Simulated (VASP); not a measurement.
Computed with PBEsol GGA, VASP's PBE PAW potentials (set 64) (plane waves; VASP).

Gaps are without spin-orbit coupling.

### Question
Order these relaxed crystals by band gap, smallest first: MgTe, F-43m (216); RuSi, P2_13 (198); KMgF3, Pm-3m (221); GaN, P6_3mc (186).

### Answer
RuSi, P2_13 (198) (0.22 eV), GaN, P6_3mc (186) (1.90 eV), MgTe, F-43m (216) (2.34 eV), KMgF3, Pm-3m (221) (7.13 eV)
